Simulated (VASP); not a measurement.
Output of a VASP run:

File OSZICAR:
```
       N       E                     dE             d eps       ncg     rms          rms(c)
DAV:   1     0.100159825908E+03    0.10016E+03   -0.70965E+03  3639   0.138E+03
DAV:   2     0.107056561742E+01   -0.99089E+02   -0.97182E+02  3694   0.315E+02
DAV:   3    -0.345146294531E+01   -0.45220E+01   -0.44989E+01  4154   0.797E+01
DAV:   4    -0.355723541938E+01   -0.10577E+00   -0.10575E+00  4396   0.136E+01
DAV:   5    -0.356141466329E+01   -0.41792E-02   -0.41790E-02  4365   0.237E+00    0.473E-01
DAV:   6    -0.355379411658E+01    0.76205E-02   -0.13709E-02  4419   0.216E+00    0.241E-01
DAV:   7    -0.355216612077E+01    0.16280E-02   -0.60783E-03  4237   0.137E+00    0.873E-02
DAV:   8    -0.355217117988E+01   -0.50591E-05   -0.39628E-04  4141   0.379E-01    0.107E-02
DAV:   9    -0.355216780165E+01    0.33782E-05   -0.11103E-05  4618   0.622E-02    0.518E-03
DAV:  10    -0.355216694523E+01    0.85641E-06   -0.13194E-06  3841   0.123E-02    0.395E-04
DAV:  11    -0.355216695565E+01   -0.10413E-07   -0.43338E-08  2342   0.344E-03
   1 F= -.35521670E+01 E0= -.35520920E+01  d E =-.224897E-03
```

File OUTCAR:
```
------------------------ aborting loop because EDIFF is reached ----------------------------------------
  FORCE on cell =-STRESS in cart. coord.  units (eV):
  Direction    XX          YY          ZZ          XY          YZ          ZX
  --------------------------------------------------------------------------------------
  Total        0.0477539      0.0187425      0.0187425      0.0000000      0.0000000     -0.0000000
  in kB        2.3854069      0.9362262      0.9362262      0.0000000      0.0000000     -0.0000000
  external PRESSURE =       1.4192864 kB  Pullay stress =       0.0000000 kB
  volume of cell :       32.07
      direct lattice vectors                 reciprocal lattice vectors
     0.000000000  2.513440646  2.513440646    -0.196960889  0.198930498  0.198930498
     2.538575053  0.000000000  2.513440646     0.196960889 -0.198930498  0.198930498
     2.538575053  2.513440646  0.000000000     0.196960889  0.198930498 -0.198930498
 POSITION                                       TOTAL-FORCE (eV/Angst)
 -----------------------------------------------------------------------------------
      0.00000      0.00000      0.00000         0.000000     -0.000000      0.000000
 -----------------------------------------------------------------------------------
    total drift:                               -0.000000     -0.000000     -0.000000
  FREE ENERGIE OF THE ION-ELECTRON SYSTEM (eV)
  ---------------------------------------------------
  free  energy   TOTEN  =        -3.5521669556 eV

  energy  without entropy=       -3.5519420590  energy(sigma->0) =       -3.55209199
```
(Selected blocks of OUTCAR.)

File POSCAR:
```
Pb
1
    0.0000000000     2.5134406462     2.5134406462
    2.5385750527    -0.0000000000     2.5134406462
    2.5385750527     2.5134406462     0.0000000000
Pb
1
Direct
  1.0000000000   0.0000000000   1.0000000000
```

Question: Write an INCAR and KPOINTS that could have produced this output.

Answer: One answer among several that fit: the input of the run itself, PBE GGA, plane waves, VASP's PBE PAW potentials (set 64).

File KPOINTS:
```
Automatic mesh
0
Gamma
12 12 12
0 0 0
```

**INCAR**
```
LREAL=.FALSE.
SYSTEM=Pb
EDIFF=1E-7   ! SCF stop (eV)
ISIF=2   ! forces and stress, cell fixed
ALGO=Normal
ISMEAR=1
LWAVE=.FALSE.
LCHARG=.FALSE.
LASPH=.TRUE.
ENCUT=480
PREC=Accurate
LMAXMIX=4   ! l cut-off of mixed one-centre charges
SIGMA=0.1   ! width (eV)
NELM=100
GGA=PE   ! PBE
```

POTCAR, in this order: Pb_d (PBE.64 set). Program: vasp_std.

The compound is Pb in the fcc structure. This cell was strained or had an atom moved on purpose.
